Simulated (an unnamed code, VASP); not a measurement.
**One calculation of MnClF, two programs**

The input INCAR:

```
SYSTEM = MnClF
PREC = Accurate
ENCUT = 520
EDIFF = 1E-6
ISMEAR = -1
SIGMA = 0.1
LREAL = .False.
LASPH = .True.
NELM = 100
ALGO = Fast
ISIF = 2
LWAVE = .False.
LCHARG = .False.
GGA = PE
NBANDS = 36
```

KPOINTS

```
Automatic mesh
0
Gamma
  5 5 3
  0 0 0
```

The input POSCAR:

```
MnClF
1.0
    3.9132309500      0.0000000000      0.0000000000
    0.0000000000      3.9132309500      0.0000000000
    0.0000000000      0.0000000000      6.4230941200
Cl F Mn
2 2 2
Direct
    0.2500000000      0.2500000000      0.6491000000
    0.7500000000      0.7500000000      0.3509000000
    0.7500000000      0.2500000000      0.0000000000
    0.2500000000      0.7500000000      0.0000000000
    0.2500000000      0.2500000000      0.2044500000
    0.7500000000      0.7500000000      0.7955500000
```

Input for the unnamed code:

```yaml
crystal:
  lattice:
    - [3.91323095, 0.0, 0.0]
    - [0.0, 3.91323095, 0.0]
    - [0.0, 0.0, 6.42309412]
  atoms:
    - { symbol: Cl, position: [0.25, 0.25, 0.6491] }
    - { symbol: Cl, position: [0.75, 0.75, 0.3509] }
    - { symbol: F, position: [0.75, 0.25, 0.0] }
    - { symbol: F, position: [0.25, 0.75, 0.0] }
    - { symbol: Mn, position: [0.25, 0.25, 0.20445] }
    - { symbol: Mn, position: [0.75, 0.75, 0.79555] }
  symmetry: { tolerance: 0.0003 }
kpoints:
  mp_grid: { grid: [5, 5, 3], shift: [0, 0, 0] }
magnetization:
  spin_polarized: false
scf:
  occupations: { method: fermi_dirac }
  initial_density: { chi_scale: 0.0 }
hamiltonian:
  pseudopotentials: { kind: paw }
  xc: pbe
basis:
  ecutwfc: 420
output:
  forces: true
  stress: true
  eigenvalues: true
  write_density: true
  write_potential: true
  elf: true
  volumetric_format: npy
```

The cell was built by a generator and needn't be a form met in nature.

Alike in both runs: task single point; functional PBE; k mesh 5 × 5 × 3; no spin polarisation.

|  | VASP | unnamed code |
| --- | --- | --- |
| version | VASP 6.6.1 | unnamed code |
| potentials or method | VASP PAW PBE potentials, release 64 (Cl, F, Mn_pv) | PAW plane waves |
| plane-wave cutoff (eV) | 520 | 420 |
| occupations | fermi-dirac, width 0.1 eV | fermi-dirac |
| valence electrons in the cell | 54 | 58 |

```tsv
	VASP	unnamed code	unnamed code less VASP
gap on the k mesh at the Fermi level (eV)	none	none	-
pressure (GPa)	-12.3	-12.2	+0.11
largest component of the traceless stress (GPa)	2.74	2.75	+0.013
rms of the force components (eV/Å)	0.185	0.185	+0.0001
```

Atom by atom the forces differ by 0.002 eV/Å (rms over components). A gap of «none» marks a metal or a gap that the smearing closes. The two sets of potentials don't hold the same shells in valence.

Caveats: the run has no spin polarisation; semilocal functionals often make such compounds metallic where correlation or magnetic order opens a gap, which also shifts bond lengths. Spin polarisation is off, so any magnetic state and its effect on volume and gap are missing. With open d or f shells a metallic result of PBE can be an artefact of self-interaction; +U or a hybrid may open a gap.

Run times:

- unnamed code: 3.8 s of wall time on 1 thread of an Intel Xeon Platinum 8488C (Sapphire Rapids), started by `dft run input.yaml --threads 1 --pin off --max-ram 2560MiB --backend cpu --events-out ev --progress --plain --runs-dir out`.

Each run was timed once on a host shared with other jobs, which can slow it. A run may also have computed things that aren't shown. The unnamed code was a development build. These times show the scale of the cost.
